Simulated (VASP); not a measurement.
# TaSbIr in VASP: a series of runs, part 2 of 2

VASP 6.6.1. Earlier steps stand in the parts before.

### Step 3. Single point, PBE

Input file INCAR:

```
SYSTEM = TaSbIr
PREC = Accurate ; ENCUT = 520
EDIFF = 1E-6 ; ISMEAR = -1
SIGMA = 0.1 ; LREAL = .FALSE.
LASPH = .TRUE. ; NELM = 100
ALGO = Normal ; ISIF = 2
LWAVE = .FALSE. ; LCHARG = .FALSE.
GGA = PE ; NBANDS = 62
```

Input file KPOINTS:

```
regular mesh
0
G
  3 2 3
  0 0 0
```

Input file POSCAR:

```
TaSbIr
1.0
    5.7409410000      1.1616050000      0.9893020000
   -1.6862910000      7.0296820000      0.9200640000
   -1.2978670000      0.8252960000      5.9619570000
Sb Ta Ir
4 4 4
Direct
    0.2269244304      0.5691561529      0.6619051631
    0.8346051052      0.3810350411      0.5050507537
    0.3639524995      0.4167803489      0.1089216962
    0.1222968254      0.1188923953      0.9332841369
    0.2839062394      0.7782818955      0.2035849698
    0.8221783570      0.4096445426      0.0240236739
    0.5881695547      0.0738849061      0.9098492057
    0.9384236539      0.8383660619      0.8136578593
    0.9541085803      0.0775354451      0.3677131354
    0.2777441628      0.2533710461      0.5223181861
    0.7504487088      0.7450679349      0.2736986206
    0.5073144635      0.8816306586      0.5545256627
```

Potentials or basis: VASP PAW PBE potentials, release 64 (Sb, Ta_pv, Ir).

On the command line:

```sh
$ cat potpaw_PBE.64/Sb/POTCAR potpaw_PBE.64/Ta_pv/POTCAR potpaw_PBE.64/Ir/POTCAR > POTCAR
$ mpirun -np 1 vasp_std > vasp.out
```

OUTCAR:

```text
SYSTEM = TaSbIr
   PREC = Accurate
   ENCUT = 520
   EDIFF = 1E-6
   ISMEAR = -1
   LREAL = .FALSE.
   LASPH = .TRUE.
   NELM = 100
   ISIF = 2
   GGA = PE

 ion  position               nearest neighbor table
   1  0.227  0.569  0.662-  10 2.71  12 2.72   3 2.75   5 2.80   2 2.98   8 2.98   4 3.26   6 3.26

   2  0.835  0.381  0.505-  11 2.66   9 2.70  10 2.79   6 2.91   1 2.98   7 3.17   4 3.23   6 3.27
                            10 3.42   3 3.64
   3  0.364  0.417  0.109-  10 2.52   1 2.75   6 2.78   5 2.91   4 3.04   6 3.25   7 3.39   9 3.49
                             2 3.64
[... 879 lines left out ...]
 -----------------------------------------------------------------------------
  energy-cutoff  :      520.00
  volume of cell :      254.19
      direct lattice vectors                 reciprocal lattice vectors
     5.740941000  1.161605000  0.989302000     0.161893442  0.034854049  0.030418074
    -1.686291000  7.029682000  0.920064000    -0.024033302  0.139704687 -0.024570749
    -1.297867000  0.825296000  5.961957000    -0.023155036 -0.027343108  0.166474532

 POSITION                                       TOTAL-FORCE (eV/Angst)
 -----------------------------------------------------------------------------------
     -0.51607      4.81085      4.69441         0.006465      1.363669     -0.410780
      3.49339      4.06485      4.18734        -1.699067     -0.599104     -0.102983
      1.24525      3.44249      1.39291         0.988147      0.704664      1.029216
     -0.70967      1.74807      5.79458        -1.338812      0.810866      1.485704
      0.05325      5.96888      2.21070         0.929693      0.379864      0.354465
      3.99812      3.85454      1.33351         1.061290     -0.062981     -0.325773
      2.07119      1.95350      6.07434         1.040969     -0.145189      0.021530
      2.91769      7.65503      6.55073        -1.297582     -2.278857     -1.541895
      4.86949      1.95682      3.20753        -1.027355     -1.739452     -1.129094
      0.48936      2.53481      3.62193         1.091249     -0.288684      1.553951
      2.69666      6.33520      3.05971         0.372088      1.033336     -1.303417
      0.70608      7.24453      4.61910        -0.127085      0.821868      0.369077
 -----------------------------------------------------------------------------------
    total drift:                                0.001124      0.000706      0.000475

  FREE ENERGIE OF THE ION-ELECTRON SYSTEM (eV)
  ---------------------------------------------------
  free  energy   TOTEN  =       -92.7410555053 eV

  energy  without entropy=      -92.3480066989  energy(sigma->0) =      -92.54453110
```

OSZICAR:

```text
N       E                     dE             d eps       ncg     rms          rms(c)
DAV:   1     0.999925129275E+03    0.99993E+03   -0.45257E+04  1272   0.151E+03
DAV:   2    -0.105318651282E+02   -0.10105E+04   -0.97259E+03  1282   0.448E+02
DAV:   3    -0.916111512524E+02   -0.81079E+02   -0.75873E+02  1584   0.116E+02
DAV:   4    -0.968180944755E+02   -0.52069E+01   -0.50411E+01  1640   0.264E+01
DAV:   5    -0.970853612664E+02   -0.26727E+00   -0.26520E+00  1834   0.541E+00    0.266E+01
DAV:   6    -0.935836110496E+02    0.35018E+01   -0.14032E+01  1786   0.166E+01    0.115E+01
DAV:   7    -0.938858984533E+02   -0.30229E+00   -0.11910E+01  1896   0.127E+01    0.737E+00
DAV:   8    -0.928096931044E+02    0.10762E+01   -0.37254E+00  1872   0.914E+00    0.334E+00
DAV:   9    -0.927949409634E+02    0.14752E-01   -0.83416E-01  1920   0.623E+00    0.207E+00
DAV:  10    -0.927495791194E+02    0.45362E-01   -0.28104E-01  2000   0.348E+00    0.941E-01
DAV:  11    -0.927455638566E+02    0.40153E-02   -0.78023E-02  2040   0.169E+00    0.581E-01
DAV:  12    -0.927417706764E+02    0.37932E-02   -0.26323E-02  1968   0.847E-01    0.301E-01
DAV:  13    -0.927412127179E+02    0.55796E-03   -0.77768E-03  1976   0.567E-01    0.163E-01
DAV:  14    -0.927410749547E+02    0.13776E-03   -0.16500E-03  1960   0.297E-01    0.678E-02
DAV:  15    -0.927410600066E+02    0.14948E-04   -0.37966E-04  1968   0.137E-01    0.422E-02
DAV:  16    -0.927410575646E+02    0.24420E-05   -0.12240E-04  1936   0.690E-02    0.149E-02
DAV:  17    -0.927410564475E+02    0.11170E-05   -0.27335E-05  1856   0.282E-02    0.791E-03
DAV:  18    -0.927410555053E+02    0.94224E-06   -0.58657E-06  1320   0.176E-02
   1 F= -.92741056E+02 E0= -.92544531E+02  d E =-.393049E+00
```

Run time: 2.2 min. Hardware: 1 thread of Intel Xeon 6975P-C (Granite Rapids), shared host; peak memory 0.41 GiB.

What came out:

| Quantity | Value |
| --- | --- |
| Free energy | -92.7411 eV |
| Pressure | -5.0 GPa |
| Largest force | 3.042 eV/Å |
| Band gap on the k mesh | zero (band 50 reaches 7.20 eV, above the bottom of band 51 at 7.11 eV) |

Forces in eV/Å, atoms in the order of the input:
```
Sb   0.006  1.364 -0.411
Sb  -1.699 -0.599 -0.103
Sb   0.988  0.705  1.029
Sb  -1.339  0.811  1.486
Ta   0.930  0.380  0.354
Ta   1.061 -0.063 -0.326
Ta   1.041 -0.145  0.022
Ta  -1.298 -2.279 -1.542
Ir  -1.027 -1.739 -1.129
Ir   1.091 -0.289  1.554
Ir   0.372  1.033 -1.303
Ir  -0.127  0.822  0.369
```

Stress tensor (GPa, compression positive):
```
-9.08  1.48 -0.01
 1.48 -3.26 -0.44
-0.01 -0.44 -2.53
```

Caveat: the k points lie up to 0.45 Å⁻¹ apart; spin-orbit coupling is left out, which moves the levels of the heavy elements.

### Step 4. Single point, PBE

Input file INCAR:

```
ALGO = Normal ; EDIFF = 1E-6
ENCUT = 520 ; GGA = PE
ISIF = 2 ; ISMEAR = -1
LASPH = T ; LCHARG = F
LREAL = F ; LWAVE = F
NBANDS = 62 ; NELM = 60
PREC = Accurate ; SIGMA = 0.1
```

Input file KPOINTS:

```
k-points
0
Gamma
  3 2 3
```

Input file POSCAR:

```
TaSbIr
1.0
    5.7409410000      1.1616050000      0.9893020000
   -1.6862910000      7.0296820000      0.9200640000
   -1.2978670000      0.8252960000      5.9619570000
Sb Ta Ir
4 4 4
Direct
    0.2377536630      0.5785582798      0.6511353873
    0.8097104418      0.3780672680      0.4807167777
    0.3714670727      0.4158488653      0.1206012240
    0.1235893649      0.1112919578      0.9366565492
    0.2900119271      0.7840382036      0.2085196681
    0.8234609914      0.4092297036      0.0270301977
    0.5960312516      0.0703214982      0.9131588523
    0.9361029684      0.8444333664      0.8107807085
    0.9465010117      0.0763483408      0.3650558527
    0.2723202920      0.2506303950      0.5221089295
    0.7509691859      0.7541496277      0.2693789572
    0.5025556911      0.8848237081      0.5578586376
```

Potentials or basis: VASP PAW PBE potentials, release 64 (Sb, Ta_pv, Ir).

On the command line:

```sh
$ cat potpaw_PBE.64/Sb/POTCAR potpaw_PBE.64/Ta_pv/POTCAR potpaw_PBE.64/Ir/POTCAR > POTCAR
$ mpirun -np 1 vasp_std > vasp.out
```

OUTCAR:

```text
EDIFF = 1E-6
   ENCUT = 520
   GGA = PE
   ISIF = 2
   ISMEAR = -1
   LASPH = T
   LREAL = F
   NELM = 60
   PREC = Accurate

 ion  position               nearest neighbor table
   1  0.238  0.579  0.651-  12 2.64   5 2.71  10 2.75   3 2.88   8 3.04   2 3.23   6 3.36   4 3.39

   2  0.810  0.378  0.481-   9 2.65  11 2.68   6 2.74  10 2.90   7 3.19   1 3.23  10 3.30   3 3.35
                             4 3.43   6 3.44
   3  0.371  0.416  0.121-  10 2.48   6 2.76   1 2.88   5 2.94   4 3.12   6 3.30   2 3.35   7 3.44
                             9 3.53
[... 881 lines left out ...]
 -----------------------------------------------------------------------------
  energy-cutoff  :      520.00
  volume of cell :      254.19
      direct lattice vectors                 reciprocal lattice vectors
     5.740941000  1.161605000  0.989302000     0.161893442  0.034854049  0.030418074
    -1.686291000  7.029682000  0.920064000    -0.024033302  0.139704687 -0.024570749
    -1.297867000  0.825296000  5.961957000    -0.023155036 -0.027343108  0.166474532

 POSITION                                       TOTAL-FORCE (eV/Angst)
 -----------------------------------------------------------------------------------
     -0.45578      4.88064      4.64956        -0.724226     -0.035954      0.495737
      3.38706      3.99499      4.01491        -1.333911     -0.165820      1.407023
      1.27480      3.45431      1.46912         0.719876      0.899987     -0.224907
     -0.69381      1.69893      5.80897        -1.369969      2.431041      1.296093
      0.07219      6.02051      2.25146         1.153163      0.094837     -0.034090
      4.00228      3.85560      1.35232         1.314628     -0.067739     -0.895580
      2.11804      1.94032      6.09857         0.683203      0.178382      0.043829
      2.89787      7.69261      6.53686        -1.029112     -3.101566     -1.987249
      4.83127      1.93744      3.18307        -0.688163     -1.763250     -1.188471
      0.46311      2.50908      3.61279         0.778190     -0.440803      1.920077
      2.68994      6.39608      3.04283         0.418601      0.997202     -1.182449
      0.66905      7.26420      4.63720         0.077719      0.973682      0.349987
 -----------------------------------------------------------------------------------
    total drift:                                0.001272      0.000801      0.000546

  FREE ENERGIE OF THE ION-ELECTRON SYSTEM (eV)
  ---------------------------------------------------
  free  energy   TOTEN  =       -93.0056399873 eV

  energy  without entropy=      -92.6183017144  energy(sigma->0) =      -92.81197085
```

stdout:

```text
POSCAR found type information on POSCAR SbTaIr
 POSCAR found :  3 types and      12 ions
 scaLAPACK will be used
 LDA part: xc-table for (Slater+PW92), standard interpolation
 POSCAR, INCAR and KPOINTS ok, starting setup
 FFT: planning ... GRIDC
 FFT: planning ... GRID_SOFT
 FFT: planning ... GRID
 WAVECAR not read
 entering main loop
```

It took 2.8 min on 1 thread of Intel Xeon 6975P-C (Granite Rapids), shared host; peak memory 0.41 GiB.

Results:

```yaml
Free_energy: -93.0056 eV
Pressure: -3.6 GPa
Largest_force: 3.825 eV/Å
Band_gap_on_the_k_mesh: zero (band 50 reaches 7.25 eV, above the bottom of band 51 at 7.10 eV)
```

Forces in eV/Å, atoms in the order of the input:
```
Sb  -0.724 -0.036  0.496
Sb  -1.334 -0.166  1.407
Sb   0.720  0.900 -0.225
Sb  -1.370  2.431  1.296
Ta   1.153  0.095 -0.034
Ta   1.315 -0.068 -0.896
Ta   0.683  0.178  0.044
Ta  -1.029 -3.102 -1.987
Ir  -0.688 -1.763 -1.188
Ir   0.778 -0.441  1.920
Ir   0.419  0.997 -1.182
Ir   0.078  0.974  0.350
```

Stress tensor (GPa, compression positive):
```
-8.51  1.09 -1.19
 1.09 -1.73 -0.77
-1.19 -0.77 -0.67
```

Caveat: the k points lie up to 0.45 Å⁻¹ apart; spin-orbit coupling is left out, which moves the levels of the heavy elements.
